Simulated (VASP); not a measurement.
Calculation: r2SCAN meta-GGA, VASP's PBE PAW potentials (set 64) (plane waves; VASP).

VASP input:

**POSCAR**
```
Cu3Au
1
    3.7379707346     0.0000000000     0.0000000000
    0.0000000000     3.7379707346     0.0000000000
    0.0000000000     0.0000000000     3.7379707346
Cu Au
3 1
Direct
  0.0000000000   0.5000000000   0.5000000000
  0.5000000000   0.0000000000   0.5000000000
  0.5000000000   0.5000000000   0.0000000000
  0.0000000000   0.0000000000   0.0000000000
```

KPOINTS_OPT:
```
k-points along high-symmetry lines
10
Line-mode
Reciprocal
  0.000000   0.000000   0.000000 ! GAMMA
  0.000000   0.500000   0.000000 ! X

  0.000000   0.500000   0.000000 ! X
  0.500000   0.500000   0.000000 ! M

  0.500000   0.500000   0.000000 ! M
  0.000000   0.000000   0.000000 ! GAMMA

  0.000000   0.000000   0.000000 ! GAMMA
  0.500000   0.500000   0.500000 ! R

  0.500000   0.500000   0.500000 ! R
  0.000000   0.500000   0.000000 ! X

  0.500000   0.500000   0.500000 ! R
  0.500000   0.500000   0.000000 ! M
```

### KPOINTS
```
K-points
0
gamma
  9 9 9
```

**INCAR**
```
# general
SYSTEM  = Cu3Au
PREC    = Accurate
ENCUT   = 400
LREAL   = .FALSE.
LASPH   = .TRUE.

# electronic loop
EDIFF   = 1E-7
NELM    = 100
ALGO    = Normal
LMAXMIX = 6
LMIXTAU = .TRUE.

# smearing
ISMEAR  = -5

# functional
METAGGA = R2SCAN

# ions
ISIF    = 2

# output
LWAVE   = .FALSE.
LCHARG  = .FALSE.
LORBIT  = 11
NEDOS   = 601

# other
LEFG    = .TRUE.
```

POTCAR, in this order: Cu Au (PBE.64 set). Program: vasp_std.

Unless said otherwise, spin-orbit coupling is left out, though it shifts the bands of the heavy elements here.

Q: Predict the energy per atom (σ→0), band gap (over mesh and band path).

A: 
| Property | Value |
|---|---|
| energy per atom (σ→0) | -20.817 eV/atom |
| band gap (over mesh and band path) | none (metal, semimetal or under 0.01 eV) |

### OSZICAR
```
...
DAV:  18    -0.832682878646E+02   -0.88469E-06   -0.26040E-07  1572   0.633E-03    0.156E-03
DAV:  19    -0.832682882671E+02   -0.40249E-06   -0.35228E-08   986   0.278E-03    0.566E-04
DAV:  20    -0.832682886356E+02   -0.36850E-06   -0.22656E-08   976   0.172E-03    0.352E-04
DAV:  21    -0.832682887755E+02   -0.13992E-06   -0.67612E-09   964   0.153E-03    0.123E-04
DAV:  22    -0.832682888439E+02   -0.68412E-07   -0.40699E-09   958   0.124E-03
   1 F= -.83268289E+02 E0= -.83268289E+02  d E =0.000000E+00
       N       E                     dE             ncg
       N       E                     dE             ncg
```

The compound is Cu3Au in the L1_2 structure. It was relaxed first.
